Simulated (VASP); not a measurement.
# Si (Immm) in VASP: single point with PBE

Aim: the single point of Si with PBE.

Everything below comes from runs of VASP 6.6.1. Logs are shortened: lines on timing, memory, paths and dates and some standing lists are left out, and cuts for length are marked.

## Step 1: The cell of the first run

Symmetry: Immm, No. 71, orthorhombic system. Conventional cell: a = 3.961 Å, b = 4.501 Å, c = 5.341 Å, α = 90.00°, β = 90.00°, γ = 90.00°. Si (site symmetry mm2) has 6 Si at 2.54 to 3.00 Å within 3.4 Å.

## Step 2: Single point, PBE

INCAR reads:

```
PREC     = Accurate       # precision mode
ENCUT    = 520            # plane-wave cutoff, eV
EDIFF    = 1E-6           # SCF threshold, eV
ISMEAR   = 0              # smearing method
SIGMA    = 0.1            # smearing width, eV
LREAL    = F              # projectors in reciprocal space
LASPH    = T              # aspherical terms in the spheres
NELM     = 80             # most SCF steps
ALGO     = Normal         # electronic algorithm
ISIF     = 2              # what is computed and relaxed
LWAVE    = F              # write WAVECAR
LCHARG   = T              # write CHGCAR
GGA      = PE             # functional
LELF     = T              # ELF
LVHAR    = T            
NBANDS   = 11             # bands
```

KPOINTS reads:

```
regular mesh
0
Gamma
  6 6 6
```

POSCAR reads:

```
Si
1.0
   -1.9806149700      2.2507347600      2.6705633100
    1.9806149700     -2.2507347600      2.6705633100
    1.9806149700      2.2507347600     -2.6705633100
Si
2
Direct
    0.7621730000      0.2621730000      0.5000000000
    0.2378270000      0.7378270000      0.5000000000
```

Potentials or basis: VASP PAW PBE potentials, release 64 (Si).

On the command line:

```bash
$ cat potpaw_PBE.64/Si/POTCAR > POTCAR
$ mpirun -np 1 vasp_std > vasp.out
```

OUTCAR:

```text
PREC = Accurate
   ENCUT = 520
   EDIFF = 1E-6
   ISMEAR = 0
   LREAL = F
   LASPH = T
   NELM = 80
   ISIF = 2
   GGA = PE

 ion  position               nearest neighbor table
   1  0.762  0.262  0.500-   2 2.54   2 2.80   2 3.00   2 3.00   2 3.00   2 3.00
   2  0.238  0.738  0.500-   1 2.54   1 2.80   1 3.00   1 3.00   1 3.00   1 3.00

  LATTYP: Found a body centered orthorhombic cell.
 ALAT       =     3.9612299400
 B/A-ratio  =     1.1363817774
 C/A-ratio  =     1.3483505631

  Lattice vectors:

 A1 = (  -1.9806149700,   2.2507347600,   2.6705633100)
 A2 = (   1.9806149700,  -2.2507347600,   2.6705633100)
 A3 = (   1.9806149700,   2.2507347600,  -2.6705633100)

Analysis of symmetry for initial positions (statically):
=====================================================================
 Subroutine PRICEL returns:
 Original cell was already a primitive cell.

 Routine SETGRP: Setting up the symmetry group for a
 body centered orthorhombic supercell.

 Subroutine GETGRP returns: Found  8 space group operations
 (whereof  8 operations were pure point group operations)
 out of a pool of  8 trial point group operations.

The static configuration has the point symmetry D_2h.

Analysis of symmetry for dynamics (positions and initial velocities):
=====================================================================
 Subroutine PRICEL returns:
 Original cell was already a primitive cell.

 Routine SETGRP: Setting up the symmetry group for a
 body centered orthorhombic supercell.

 Subroutine GETGRP returns: Found  8 space group operations
 (whereof  8 operations were pure point group operations)
 out of a pool of  8 trial point group operations.

The dynamic configuration has the point symmetry D_2h.

 Subroutine INISYM returns: Found  8 space group operations
 (whereof  8 operations are pure point group operations),
 and found     1 'primitive' translations

----------------------------------------------------------------------------------------

                                     Primitive cell

  volume of cell :      47.6198

  direct lattice vectors                    reciprocal lattice vectors
    -1.980614970  2.250734760  2.670563310     0.000000000  0.222149677  0.187226417
     1.980614970 -2.250734760  2.670563310     0.252446845  0.000000000  0.187226417
     1.980614970  2.250734760 -2.670563310     0.252446845  0.222149677  0.000000000

  length of vectors
     4.015040599  4.015040599  4.015040599     0.290524027  0.314297853  0.336273532

  position of ions in fractional coordinates (direct lattice)
     0.762173000  0.262173000  0.500000000
     0.237827000  0.737827000  0.500000000

  ion indices of the primitive-cell ions
   primitive index   ion index
                 1           1
                 2           2

----------------------------------------------------------------------------------------

 KPOINTS: regular mesh

Automatic generation of k-mesh.
 Grid dimensions read from file:
 generate k-points for:    6    6    6

 Generating k-lattice:

  Cartesian coordinates                     Fractional coordinates (reciprocal lattice)
     0.000000000  0.037024946  0.031204403     0.166666667  0.000000000  0.000000000
     0.042074474  0.000000000  0.031204403     0.000000000  0.166666667  0.000000000
     0.042074474  0.037024946  0.000000000     0.000000000  0.000000000  0.166666667

  Length of vectors
     0.048420671  0.052382976  0.056045589

  Shift w.r.t. Gamma in fractional coordinates (k-lattice)
     0.000000000  0.000000000  0.000000000

 Subroutine IBZKPT returns following result:
 ===========================================

 Found     46 irreducible k-points:

 Following reciprocal coordinates:
            Coordinates               Weight
  0.000000  0.000000  0.000000      1.000000
  0.166667 -0.000000  0.000000      4.000000
  0.333333  0.000000 -0.000000      4.000000
  0.500000  0.000000  0.000000      2.000000
  0.000000  0.166667  0.000000      4.000000
  0.166667  0.166667  0.000000      8.000000
[... 16 lines left out ...]
 -0.166667  0.166667  0.166667      2.000000
  0.166667  0.333333  0.166667      4.000000
 [... further k-points ...]
   k-points           NKPTS =     46   k-points in BZ     NKDIM =     46   number of bands    NBANDS=     11
   number of dos      NEDOS =    301   number of ions     NIONS =      2
   total plane-waves  NPLWV =  27000
   dimension x,y,z NGX =    30 NGY =   30 NGZ =   30
   dimension x,y,z NGXF=    60 NGYF=   60 NGZF=   60
   ions per type =               2
   NGX,Y,Z   is equivalent  to a cutoff of  12.42, 12.42, 12.42 a.u.
   NGXF,Y,Z  is equivalent  to a cutoff of  24.84, 24.84, 24.84 a.u.
 SYSTEM =  unknown system
   PREC   = accura    normal or accurate (medium, high low for compatibility)
   ISTART =      0    job   : 0-new  1-cont  2-samecut
   ICHARG =      2    charge: 1-file 2-atom 10-const
   ISPIN  =      1    spin polarized calculation?
   LNONCOLLINEAR =      F non collinear calculations
   LSORBIT =      F    spin-orbit coupling
   LASPH  =      T    aspherical Exc in radial PAW
   ENCUT  =  520.0 eV  38.22 Ry    6.18 a.u.   7.47  7.47  7.47*2*pi/ulx,y,z
   NELM   =     80;   NELMIN=  2; NELMDL= -5     # of ELM steps
   EDIFF  = 0.1E-05   stopping-criterion for ELM
   LREAL  =      F    real-space projection
   EDIFFG = 0.1E-04   stopping-criterion for IOM
   NSW    =      0    number of steps for IOM
   IBRION =     -1    ionic relax: 0-MD 1-quasi-New 2-CG
   NFREE  =      0    steps in history (QN), initial steepest desc. (CG)
   ISIF   =      2    stress and relaxation
   ISYM   =      2    0-nonsym 1-usesym 2-fastsym
   POTIM  = 0.5000    time-step for ionic-motion
   TEBEG  =    0.0;   TEEND  =   0.0 temperature during run
   PSTRESS=    0.0 pullay stress
   NELECT =       8.0000    total number of electrons
   NUPDOWN=      -1.0000    fix difference up-down
   EMIN   =  10.00;   EMAX   =-10.00  energy-range for DOS
   EFERMI =   0.00;   METHOD = LEGACY
   ISMEAR =     0;   SIGMA  =   0.10  broadening in eV -4-tet -1-fermi 0-gaus
   EFERMI_NEDOS =   21; number of points for ismear=-14 and -15
   IALGO  =     38    algorithm
   IMIX   =      4    mixing-type and parameters
     AMIX     =   0.40;   BMIX     =  1.00
     AMIX_MAG =   1.60;   BMIX_MAG =  1.00
  volume/ion in A,a.u.               =      23.81       160.68
  Fermi-wavevector in a.u.,A,eV,Ry     =   0.903322  1.707030 11.102218  0.815990
  Thomas-Fermi vector in A             =   2.026633
   LORBIT       =      0    0 simple, 1 ext, 2 COOP (PROOUT), +10 PAW based schemes
   GGA     = PE    functional components
   LHFCALC =     F    Hartree Fock is set to
   AEXX    =    0.0000 exact exchange contribution
   IVDW    =     0    specifies the selected vdW correction
   LEPSILON=     F    determine dielectric tensor
   LRPA    =     F    only Hartree local field effects (RPA)
 non-spin polarized calculation
 Gauss-broadening in eV      SIGMA  =   0.10
  energy-cutoff  :      520.00
  volume of cell :       47.62
 maximum number of plane-waves:      1302
 NGX is ok and might be reduce to    30
   NGX = 15   NGY = 15   NGZ = 15

 number of electron       8.0000000 magnetization

 Free energy of the ion-electron system (eV)
  ---------------------------------------------------
  ext. energy  EPLUGINS =         0.00000000
  ---------------------------------------------------
  free energy    TOTEN  =        -8.99357452 eV

  energy without entropy =       -8.98755478  energy(sigma->0) =       -8.99056465

 E-fermi :   4.3085     XC(G=0):  -9.1274

 val. band max:        4.2560119417   @ k =  -0.3333  -0.3333   0.1667
 cond. band min:       4.3346681836   @ k =   0.1667   0.3333   0.0000
 fundamental gap:      0.0786562419
 Fermi energy:         4.3085057002

 k-point     1 :       0.0000    0.0000    0.0000
  band No.  band energies     occupation
      1      -6.2231      2.00000
      2       3.4375      2.00000
      3       3.5452      2.00000
      4       4.5600      0.00038
      5       5.9316      0.00000
      6       8.1935      0.00000
      7       8.3759      0.00000
      8       9.4603      0.00000
      9      10.5028      0.00000
     10      10.8376      0.00000
     11      11.1128      0.00000

 k-point     2 :       0.1667   -0.0000    0.0000
  band No.  band energies     occupation
      1      -5.9063      2.00000
      2       1.1886      2.00000
      3       4.0506      1.99973
      4       5.6463      0.00000
      5       5.6892      0.00000
      6       7.3577      0.00000
      7       7.9955      0.00000
      8       9.7899      0.00000
      9      10.4619      0.00000
     10      10.8228      0.00000
     11      11.2205      0.00000

 k-point     3 :       0.3333    0.0000   -0.0000
  band No.  band energies     occupation
      1      -4.9679      2.00000
      2      -1.2822      2.00000
      3       4.5391      0.00111
      4       5.3993      0.00000
      5       6.2814      0.00000
      6       6.2840      0.00000
      7       6.8610      0.00000
      8       8.5509      0.00000
      9      11.3200      0.00000
     10      12.7280      0.00000
     11      13.3374      0.00000

 k-point     4 :       0.5000    0.0000    0.0000
  band No.  band energies     occupation
      1      -3.6775      2.00000
      2      -3.1131      2.00000
      3       5.0826      0.00000
      4       5.3777      0.00000
      5       5.7617      0.00000
      6       5.7877      0.00000
      7       7.2888      0.00000
      8       7.3668      0.00000
      9      12.8343      0.00000
     10      13.0370      0.00000
     11      15.8024      0.00000

 k-point     5 :       0.0000    0.1667    0.0000
  band No.  band energies     occupation
      1      -5.8602      2.00000
      2       1.5779      2.00000
      3       4.3608      0.45975
      4       4.5036      0.00580
      5       5.6836      0.00000
      6       7.2018      0.00000
      7       7.3296      0.00000
      8       9.8609      0.00000
      9      10.1510      0.00000
     10      10.7212      0.00000
     11      11.6031      0.00000
[... 211 lines left out ...]
 k-point    21 :       0.1667    0.1667    0.1667
  band No.  band energies     occupation
      1      -4.1776      2.00000
      2      -1.1362      2.00000
      3       2.2619      2.00000
      4       2.3391      2.00000
      5       5.1690      0.00000
      6       8.7148      0.00000
      7       9.0374      0.00000
      8       9.5347      0.00000
      9      10.4425      0.00000
     10      13.8893      0.00000
     11      14.6429      0.00000

 k-point    22 :       0.3333    0.1667    0.1667
  band No.  band energies     occupation
      1      -3.1065      2.00000
      2      -2.4532      2.00000
      3       1.7821      2.00000
      4       1.9093      2.00000
      5       6.3650      0.00000
      6       7.3357      0.00000
      7      10.0179      0.00000
      8      10.1847      0.00000
      9      12.4172      0.00000
     10      12.6303      0.00000
     11      14.9811      0.00000

 k-point    23 :      -0.1667    0.1667    0.1667
  band No.  band energies     occupation
      1      -5.3332      2.00000
      2       1.3458      2.00000
      3       2.4404      2.00000
      4       5.1990      0.00000
      5       5.3229      0.00000
      6       5.4887      0.00000
      7       6.5908      0.00000
      8       9.6163      0.00000
      9       9.8835      0.00000
     10      12.8308      0.00000
     11      14.4769      0.00000

 k-point    24 :       0.1667    0.3333    0.1667
  band No.  band energies     occupation
      1      -2.9846      2.00000
      2      -2.3151      2.00000
      3       1.6200      2.00000
      4       1.6411      2.00000
      5       6.4174      0.00000
      6       7.4109      0.00000
      7       9.4203      0.00000
      8       9.4816      0.00000
      9      12.2759      0.00000
     10      12.4771      0.00000
     11      15.8648      0.00000

 [... further k-points ...]
[... 5 lines left out ...]
  --------------------------------------------------------------------------------------
  -------------------------------------------------------------------------------------
  Total       -4.0163572     -4.9968577     -4.1091996      0.0000000      0.0000000      0.0000000
  in kB     -135.1312097   -168.1203630   -138.2549146      0.0000000      0.0000000      0.0000000
  external PRESSURE =    -147.1688291 kB  Pullay stress =       0.0000000 kB

 VOLUME and BASIS-vectors are now :
 -----------------------------------------------------------------------------
  energy-cutoff  :      520.00
  volume of cell :       47.62
      direct lattice vectors                 reciprocal lattice vectors
    -1.980614970  2.250734760  2.670563310     0.000000000  0.222149677  0.187226417
     1.980614970 -2.250734760  2.670563310     0.252446845  0.000000000  0.187226417
     1.980614970  2.250734760 -2.670563310     0.252446845  0.222149677  0.000000000

 POSITION                                       TOTAL-FORCE (eV/Angst)
 -----------------------------------------------------------------------------------
      0.00000      2.25073      1.40030         0.000000      0.000000     -0.459560
      1.98061      0.00000      1.27026        -0.000000     -0.000000      0.459560
 -----------------------------------------------------------------------------------
    total drift:                                0.000000     -0.000000     -0.000000

  FREE ENERGIE OF THE ION-ELECTRON SYSTEM (eV)
  ---------------------------------------------------
  free  energy   TOTEN  =        -8.9935745233 eV

  energy  without entropy=       -8.9875547758  energy(sigma->0) =       -8.99056465
```

It took 17 s on 1 thread of Intel Xeon Platinum 8488C (Sapphire Rapids), shared host; peak memory 0.16 GiB.

What came out:

| Quantity | Value |
| --- | --- |
| Free energy | -8.9936 eV |
| Pressure | -14.7 GPa |
| Largest force | 0.460 eV/Å |
| Band gap on the k mesh | zero (band 4 reaches 5.74 eV, above the bottom of band 5 at 2.76 eV) |

Forces on the atoms (eV/Å):
```
Si   0.000  0.000 -0.460
Si   0.000  0.000  0.460
```

Levels at points of the mesh, in eV from the Fermi level:
```
           k point  band 2  band 3  band 4  band 5  band 6  band 7
(0.00, 0.00, 0.00)   -0.87   -0.76    0.25    1.62    3.88    4.07
(0.50, 0.00, 0.00)   -7.42    0.77    1.07    1.45    1.48    2.98
(0.00, 0.50, 0.00)   -7.05    0.17    0.29    0.51    0.53    2.63
(0.50, 0.50, 0.00)   -4.33   -3.69   -2.44   -1.00    2.85    5.63
(0.50, 0.50, 0.50)   -5.87   -4.19   -2.89   -1.44    2.85    6.82
```
